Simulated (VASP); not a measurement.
## How U changes RbMnBr3

What does DFT+U do to RbMnBr3? The start is a cell from a database of measured crystal structures.

Calculated with VASP 6.6.1; PBEsol, spin-polarised from a ferromagnetic start; plane waves and PAW (Rb_pv, Br, Mn), in the first sound run; inputs show where later runs differ.

## (1) The starting structure

It takes space group P6_3/mmc (No. 194, hexagonal). Conventional cell: a = 7.560 Å, b = 7.560 Å, c = 6.350 Å, α = 90.00°, β = 90.00°, γ = 120.00°. Nearest to Rb lie 12 Br at 3.78 to 3.87 Å. Nearest to Br lie 2 Mn at 2.68 Å and 4 Rb at 3.78 to 3.87 Å. Mn has 6 Br at 2.68 Å nearest. Farther neighbours and most contacts between anions are not listed.

## (2) Series over U, start order fm, U 0

U penalises partly filled orbitals; repeating the run over U shows how far moments and gap depend on it.

INCAR

```
SYSTEM = RbMnBr3
PREC = Normal
ENCUT = 350
EDIFF = 1E-06
NELM = 150
ISMEAR = 0
SIGMA = 0.05
LREAL = .FALSE.
ALGO = Normal
GGA = PS
NBANDS = 45
ISPIN = 2
MAGMOM = 0 0 0 0 0 0 0 0 4 4
LMAXMIX = 4
LORBIT = 11
LWAVE = .FALSE.
LCHARG = .FALSE.
KPAR = 2
AMIX = 0.2
BMIX = 1E-04
AMIX_MAG = 0.8
BMIX_MAG = 1E-04
NEDOS = 1200
LASPH = .TRUE.
```

POSCAR

```
RbMnBr3
1.0
    7.5600000000      0.0000000000      0.0000000000
   -3.7800000000      6.5471520526      0.0000000000
    0.0000000000      0.0000000000      6.3500000000
Rb Br Mn
2 6 2
Direct
    0.6666666667      0.3333333333      0.2500000000
    0.3333333333      0.6666666667      0.7500000000
    0.3299999999      0.1650000000      0.7500000000
    0.1650000000      0.8350000000      0.2500000000
    0.8350000000      0.6700000001      0.7500000000
    0.6700000001      0.8350000000      0.2500000000
    0.8350000000      0.1650000000      0.7500000000
    0.1650000000      0.3299999999      0.2500000000
    0.0000000000      0.0000000000      0.5000000000
    0.0000000000      0.0000000000      0.0000000000
```

KPOINTS

```
Automatic mesh
0
Gamma
3 3 3
0 0 0
```

PAW data sets: Rb_pv, Br and Mn (PBE family, release 64).

Run with:

```sh
$ mpirun -np 2 vasp_std
```

What it wrote:

```text
[banner, memory and clock lines left out]
running    2 mpi-ranks, on    1 nodes
 distrk:  each k-point on    1 cores,    2 groups
 distr:  one band on    1 cores,    1 groups

 POSCAR found type information on POSCAR RbBrMn
 POSCAR found :  3 types and      10 ions
|                                                                             |
|               ----> ADVICE to this user running VASP <----                  |
|                                                                             |
|     You enforced a specific xc type in the INCAR file but a different       |
|     [... a line on the potential file left out ...]
|     I HOPE YOU KNOW WHAT YOU ARE DOING!                                     |
|                                                                             |

 LDA part: xc-table for (Slater+PW92), standard interpolation
 POSCAR, INCAR and KPOINTS ok, starting setup
 FFT: planning ... GRIDC
 FFT: planning ... GRID_SOFT
 FFT: planning ... GRID
 WAVECAR not read
 entering main loop
       N       E                     dE             d eps       ncg     rms          rms(c)
DAV:   1     0.515816677020E+03    0.51582E+03   -0.21627E+04  1080   0.995E+02
DAV:   2     0.261530472598E+02   -0.48966E+03   -0.47307E+03  1248   0.287E+02
DAV:   3    -0.414991676473E+02   -0.67652E+02   -0.64485E+02  1488   0.104E+02
DAV:   4    -0.455867173152E+02   -0.40875E+01   -0.40542E+01  1496   0.313E+01
DAV:   5    -0.457318751262E+02   -0.14516E+00   -0.14491E+00  1451   0.531E+00    0.182E+01
DAV:   6    -0.439291785181E+02    0.18027E+01   -0.10936E+01  1643   0.258E+01    0.161E+01
DAV:   7    -0.439584062535E+02   -0.29228E-01   -0.13290E+00  1486   0.780E+00    0.126E+01
DAV:   8    -0.439023824897E+02    0.56024E-01   -0.29335E-01  1441   0.270E+00    0.765E+00
DAV:   9    -0.438825249742E+02    0.19858E-01   -0.17293E-01  1675   0.476E+00    0.265E+00
DAV:  10    -0.438849818548E+02   -0.24569E-02   -0.46893E-02  1635   0.265E+00    0.581E-01
DAV:  11    -0.438827492654E+02    0.22326E-02   -0.81578E-03  1547   0.585E-01    0.520E-01
DAV:  12    -0.438821230484E+02    0.62622E-03   -0.55806E-03  1465   0.383E-01    0.294E-01
DAV:  13    -0.438821562690E+02   -0.33221E-04   -0.67401E-04  1387   0.139E-01    0.154E-01
DAV:  14    -0.438821541944E+02    0.20745E-05   -0.85468E-05  1579   0.143E-01    0.554E-02
DAV:  15    -0.438821684521E+02   -0.14258E-04   -0.35084E-05  1472   0.253E-02    0.150E-02
DAV:  16    -0.438821678339E+02    0.61817E-06   -0.18940E-06   854   0.638E-03
   1 F= -.43882168E+02 E0= -.43882168E+02  d E =-.569839E-11  mag=    10.0000
```

Run time: 24 s. Hardware: 2 MPI ranks of Intel Xeon 6975P-C (Granite Rapids), shared host; peak memory 0.53 GiB; 46 s of CPU time.

Lines that name or quote the potential files are left out of all logs, and their timing lines are given in words.

Parts of OUTCAR (step 2):

```text
ion  position               nearest neighbor table
   1  0.667  0.333  0.250-   4 3.78   6 3.78   6 3.78   4 3.78   8 3.78   8 3.78   7 3.87   7 3.87
                             5 3.87   5 3.87   3 3.87   3 3.87   2 5.40   2 5.40   2 5.40   2 5.40
   2  0.333  0.667  0.750-   7 3.78   3 3.78   3 3.78   7 3.78   5 3.78   5 3.78   4 3.87   4 3.87
                             8 3.87   8 3.87   6 3.87   6 3.87   1 5.40   1 5.40   1 5.40   1 5.40
   3  0.330  0.165  0.750-   9 2.68  10 2.68   2 3.78   2 3.78   1 3.87   1 3.87
   4  0.165  0.835  0.250-   9 2.68  10 2.68   1 3.78   1 3.78   2 3.87   2 3.87
   5  0.835  0.670  0.750-   9 2.68  10 2.68   2 3.78   2 3.78   1 3.87   1 3.87
   6  0.670  0.835  0.250-   9 2.68  10 2.68   1 3.78   1 3.78   2 3.87   2 3.87
   7  0.835  0.165  0.750-   9 2.68  10 2.68   2 3.78   2 3.78   1 3.87   1 3.87
   8  0.165  0.330  0.250-   9 2.68  10 2.68   1 3.78   1 3.78   2 3.87   2 3.87
   9  0.000  0.000  0.500-   5 2.68   8 2.68   6 2.68   3 2.68   7 2.68   4 2.68  10 3.17  10 3.17

  LATTYP: Found a hexagonal cell.
 ALAT       =     7.5600000000
 C/A-ratio  =     0.8399470899

 Subroutine GETGRP returns: Found 24 space group operations
 (whereof 12 operations were pure point group operations)

The static configuration has the point symmetry D_3d.
 The point group associated with its full space group is D_6h.

 Found      6 irreducible k-points:

   k-points           NKPTS =      6   k-points in BZ     NKDIM =      6   number of bands    NBANDS=     45

   dimension x,y,z NGX =    36 NGY =   36 NGZ =   30
   dimension x,y,z NGXF=    72 NGYF=   72 NGZF=   60

   ENCUT  =  350.0 eV  25.72 Ry    5.07 a.u.  11.53 11.53  9.69*2*pi/ulx,y,z

   NELECT =      70.0000    total number of electrons

 k-points in reciprocal lattice and weights: Automatic mesh
   0.00000000  0.00000000  0.00000000       0.037
   0.33333333 -0.00000000  0.00000000       0.222
   0.33333333  0.33333333  0.00000000       0.074
   0.00000000  0.00000000  0.33333333       0.074
   0.33333333 -0.00000000  0.33333333       0.444
   0.33333333  0.33333333  0.33333333       0.148

 average (electrostatic) potential at core
       1 -13.5587       2 -13.5587       3 -64.8694       4 -64.8694       5 -64.8694
       6 -64.8694       7 -64.8694       8 -64.8694       9 -48.9363      10 -48.9363

 E-fermi :   0.5704

 spin component 1
 k-point     1 :       0.0000    0.0000    0.0000
  band No.  band energies     occupation
    ...
     36      -0.9477      1.00000
     37      -0.3160      1.00000
     38      -0.3160      1.00000
     39       0.3520      1.00000
     40       0.3520      1.00000
     41       2.7429      0.00000
     42       3.9681      0.00000
     43       4.6733      0.00000
     44       4.9273      0.00000
     45       5.0051      0.00000

 k-point     2 :       0.3333   -0.0000    0.0000
  band No.  band energies     occupation
    ...
     36      -1.0985      1.00000
     37      -0.3559      1.00000
     38      -0.2655      1.00000
     39      -0.1600      1.00000
     40       0.3311      1.00000
     41       3.7769      0.00000
     42       4.2520      0.00000
     43       5.1036      0.00000
     44       5.5729      0.00000
     45       5.7848      0.00000

 k-point     3 :       0.3333    0.3333    0.0000
  band No.  band energies     occupation
    ...
     36      -1.1619      1.00000
     37      -0.3105      1.00000
     38      -0.3105      1.00000
     39      -0.0170      1.00000
     40      -0.0170      1.00000
     41       4.3557      0.00000
     42       4.7540      0.00000
     43       5.3331      0.00000
     44       5.3331      0.00000
     45       6.4913      0.00000

 k-point     4 :       0.0000    0.0000    0.3333
  band No.  band energies     occupation
    ...
     36      -1.1362      1.00000
     37      -0.1615      1.00000
     38      -0.1615      1.00000
     39       0.1505      1.00000
     40       0.1505      1.00000
     41       3.4850      0.00000
     42       3.6787      0.00000
     43       4.5370      0.00000
     44       4.8666      0.00000
     45       4.8689      0.00000

 k-point     5 :       0.3333   -0.0000    0.3333
  band No.  band energies     occupation
    ...
     36      -1.1106      1.00000
     37      -0.3758      1.00000
     38      -0.2479      1.00000
     39      -0.1360      1.00000
     40       0.1349      1.00000
     41       4.1189      0.00000
     42       4.3802      0.00000
     43       5.0243      0.00000
     44       5.3083      0.00000
     45       5.5293      0.00000

 k-point     6 :       0.3333    0.3333    0.3333
  band No.  band energies     occupation
    ...
     37      -0.3705      1.00000
     38      -0.3705      1.00000
     39      -0.0787      1.00000
     40      -0.0787      1.00000
     41       4.6955      0.00000
     42       4.7847      0.00000
     43       5.4403      0.00000
     44       5.4403      0.00000
     45       5.9900      0.00000
 Fermi energy:         0.5704411050

  Total       -2.4803866     -2.4803866     -1.2197317     -0.0000000      0.0000000      0.0000000
  in kB      -12.6439280    -12.6439280     -6.2176595     -0.0000000      0.0000000      0.0000000
  external PRESSURE =     -10.5018385 kB  Pullay stress =       0.0000000 kB

  energy-cutoff  :      350.00
  volume of cell :      314.30
      direct lattice vectors                 reciprocal lattice vectors
     7.560000000  0.000000000  0.000000000     0.132275132  0.076369083  0.000000000
    -3.780000000  6.547152053  0.000000000     0.000000000  0.152738166  0.000000000
     0.000000000  0.000000000  6.350000000     0.000000000  0.000000000  0.157480315

 POSITION                                       TOTAL-FORCE (eV/Angst)
 -----------------------------------------------------------------------------------
      3.78000      2.18238      1.58750         0.000000      0.000000      0.000000
     -0.00000      4.36477      4.76250         0.000000      0.000000      0.000000
      1.87110      1.08028      4.76250        -0.205893     -0.118872      0.000000
     -1.90890      5.46687      1.58750        -0.205893      0.118872      0.000000
      3.78000      4.38659      4.76250         0.000000      0.237745     -0.000000
      1.90890      5.46687      1.58750         0.205893      0.118872      0.000000
      5.68890      1.08028      4.76250         0.205893     -0.118872      0.000000
      0.00000      2.16056      1.58750        -0.000000     -0.237745      0.000000
      0.00000      0.00000      3.17500         0.000000      0.000000      0.000000
      0.00000      0.00000      0.00000         0.000000      0.000000      0.000000
 -----------------------------------------------------------------------------------
    total drift:                               -0.000001      0.000000     -0.000000

  FREE ENERGIE OF THE ION-ELECTRON SYSTEM (eV)
  ---------------------------------------------------
  free  energy   TOTEN  =       -43.8821678339 eV

  energy  without entropy=      -43.8821678339  energy(sigma->0) =      -43.88216783

 total charge
# of ion       s       p       d       tot
------------------------------------------
    1        0.031   5.952   0.036   6.019
    2        0.031   5.952   0.036   6.019
    3        1.602   3.239   0.013   4.854
    4        1.602   3.239   0.013   4.854
    5        1.602   3.239   0.013   4.854
    6        1.602   3.239   0.013   4.854
    7        1.602   3.239   0.013   4.854
    8        1.602   3.239   0.013   4.854
    9        0.207   0.203   4.905   5.314
   10        0.207   0.203   4.905   5.314
--------------------------------------------------
tot         10.087  31.745   9.961  51.793

 magnetization (x)
# of ion       s       p       d       tot
------------------------------------------
    1        0.002   0.003   0.002   0.007
    2        0.002   0.003   0.002   0.007
    3        0.006   0.066   0.005   0.076
    4        0.006   0.066   0.005   0.076
    5        0.006   0.066   0.005   0.076
    6        0.006   0.066   0.005   0.076
    7        0.006   0.066   0.005   0.076
    8        0.006   0.066   0.005   0.076
    9        0.028   0.023   4.311   4.363
   10        0.028   0.023   4.311   4.363
--------------------------------------------------
tot          0.097   0.447   8.653   9.198

[... 6 further parts left out ...]
```

The magnetic state follows from one typed start and may not be the lowest. The gap is read on the k-mesh alone, so it is an upper bound where the band edges lie off the mesh. The PAW data sets were made with PBE, which is usual practice but a small mismatch for other functionals. The data set Mn keeps the semicore shell frozen, which is cheaper and a little less accurate.

A gap read on the k-mesh alone can miss the band edges.

Numbers from this step:

| Property | Result |
| --- | --- |
| electronic cycles | 16 |
| electrons | 70 |
| free energy (TOTEN) | -43.88 eV |
| Fermi energy | 0.5704 eV |
| moment of the cell, from the last line of the log | 10 μB |
| labelled metallic, from the levels on this mesh | no |
| gap on the k-mesh | 0.8681 eV |
| least direct gap on the k-mesh | 0.8681 eV |

Spin moment in the PAW sphere by atom:

| atom | spin moment in the PAW sphere (μB) |
| --- | --- |
| Rb1 | 0.01 |
| Rb2 | 0.01 |
| Br3 | 0.08 |
| Br4 | 0.08 |
| Br5 | 0.08 |
| Br6 | 0.08 |
| Br7 | 0.08 |
| Br8 | 0.08 |
| Mn9 | 4.36 |
| Mn10 | 4.36 |

The density of states has structure finer than the step of the table below, so its rows give means over 0.5 eV, whole bins alone (the curve runs from -12.0 to 4.49 eV). Peaks (eV: height): total up -10.47: 47.7, -3.90: 12.5, -2.25: 14.7, -1.62: 20.3; total down -10.47: 49.6, -2.25: 13.4, 1.90: 26.2, 2.53: 12.3; Rb s up 3.16: 0.0613, 3.39: 0.167, 3.78: 0.310, 4.17: 0.165; Rb s down 3.78: 0.394; Rb p up -10.47: 46.6.

Means over bins of 0.078 eV. Density of states against energy, zero at the valence-band top; means over each step; 7 of 12 lines; values in states/eV/cell:

| energy (eV) | total up | total down | Rb s up | Rb s down | Rb p up | Rb p down | Br p up |
| --- | --- | --- | --- | --- | --- | --- | --- |
| -11.0 | 0 | 0 | 0 | 0 | 0 | 0 | 0 |
| -10.5 | 12.0 | 12.0 | 0 | 0 | 11.7 | 11.7 | 0.0105 |
| -10.0 | 8.9e-5 | 1.3e-4 | 0 | 0 | 8.7e-5 | 1.2e-4 | 0 |
| -9.5 | 0 | 0 | 0 | 0 | 0 | 0 | 0 |
| -9.0 | 0 | 0 | 0 | 0 | 0 | 0 | 0 |
| -8.5 | 0 | 0 | 0 | 0 | 0 | 0 | 0 |
| -8.0 | 0 | 0 | 0 | 0 | 0 | 0 | 0 |
| -7.5 | 0 | 0 | 0 | 0 | 0 | 0 | 0 |
| -7.0 | 0 | 0 | 0 | 0 | 0 | 0 | 0 |
| -6.5 | 0 | 0 | 0 | 0 | 0 | 0 | 0 |
| -6.0 | 0 | 0 | 0 | 0 | 0 | 0 | 0 |
| -5.5 | 0.348 | 0 | 4.1e-4 | 0 | 5.7e-4 | 0 | 0.118 |
| -5.0 | 2.03 | 0.224 | 0.00105 | 2.4e-4 | 0.00385 | 6.9e-4 | 0.719 |
| -4.5 | 2.13 | 2.94 | 0.00268 | 0.00247 | 0.00407 | 0.00639 | 0.812 |
| -4.0 | 7.43 | 1.49 | 0.0194 | 0.00335 | 0.0463 | 0.00329 | 2.65 |
| -3.5 | 9.82 | 7.14 | 0.00363 | 0.0260 | 0.0313 | 0.0666 | 3.50 |
| -3.0 | 3.06 | 6.02 | 0.00182 | 0.00892 | 0.00625 | 0.0331 | 1.05 |
| -2.5 | 6.79 | 7.72 | 0.0111 | 0.00981 | 0.0236 | 0.0254 | 2.46 |
| -2.0 | 7.56 | 6.01 | 0.0139 | 0.00528 | 0.0217 | 0.0217 | 2.33 |
| -1.5 | 8.79 | 4.39 | 0.00293 | 1.9e-4 | 0.0288 | 0.0134 | 3.48 |
| -1.0 | 0.689 | 0.0493 | 0.00146 | 0 | 0.00158 | 0 | 0.226 |
| -0.5 | 5.89 | 0 | 0.00486 | 0 | 0.0156 | 0 | 1.91 |
| 0.0 | 1.44 | 0 | 1.9e-5 | 0 | 6.9e-4 | 0 | 0.539 |
| 0.5 | 0 | 0.00282 | 0 | 0 | 0 | 0 | 0 |
| 1.0 | 0 | 0.726 | 0 | 1.6e-4 | 0 | 3.3e-4 | 0 |
| 1.5 | 0 | 1.75 | 0 | 0.00133 | 0 | 0.00112 | 0 |
| 2.0 | 8.7e-4 | 8.91 | 1.1e-4 | 0.00663 | 0 | 0.00833 | 2.4e-5 |
| 2.5 | 0.0731 | 7.29 | 0.00956 | 0.0266 | 0 | 0.0225 | 0.00212 |
| 3.0 | 0.162 | 1.40 | 0.0155 | 0.00829 | 7.2e-4 | 0.00124 | 0.00892 |
| 3.5 | 1.01 | 0.125 | 0.0789 | 0.0199 | 0.0256 | 0.00300 | 0.108 |
| 4.0 | 2.16 | 0.614 | 0.0856 | 0.0984 | 0.0474 | 0.0145 | 0.269 |

Force by atom:

| atom | x (eV/Å) | y (eV/Å) | z (eV/Å) | size |
| --- | --- | --- | --- | --- |
| Rb1 | 0.000 | 0.000 | 0.000 | 0.000 |
| Rb2 | 0.000 | 0.000 | 0.000 | 0.000 |
| Br3 | -0.206 | -0.119 | 0.000 | 0.238 |
| Br4 | -0.206 | 0.119 | 0.000 | 0.238 |
| Br5 | 0.000 | 0.238 | 0.000 | 0.238 |
| Br6 | 0.206 | 0.119 | 0.000 | 0.238 |
| Br7 | 0.206 | -0.119 | 0.000 | 0.238 |
| Br8 | 0.000 | -0.238 | 0.000 | 0.238 |
| Mn9 | 0.000 | 0.000 | 0.000 | 0.000 |
| Mn10 | 0.000 | 0.000 | 0.000 | 0.000 |

The density of states is cut at 4.5 eV, since the bands computed begin to run out above.

Energy at zero smearing: -43.88217 eV.

[end of part 1 of 4]

[Lines on the potential files, build, host, timing and source positions are cut from VASP's logs without a mark.]

[Logs are printed without paths, hosts, clocks, repeated set-up lines and the standing remarks that a program may print on its own settings, such as how far it seeks lower states.]

[Hosts, paths, dates, database ids (printed as entryN), source tags and the programs' standing remarks are cut or masked in the printed files.]

[In band tables of VASP the shares of atoms and orbitals are scaled to a sum of 1 inside the atoms' spheres.]

[Runs that stopped without an error message from VASP are left out.]
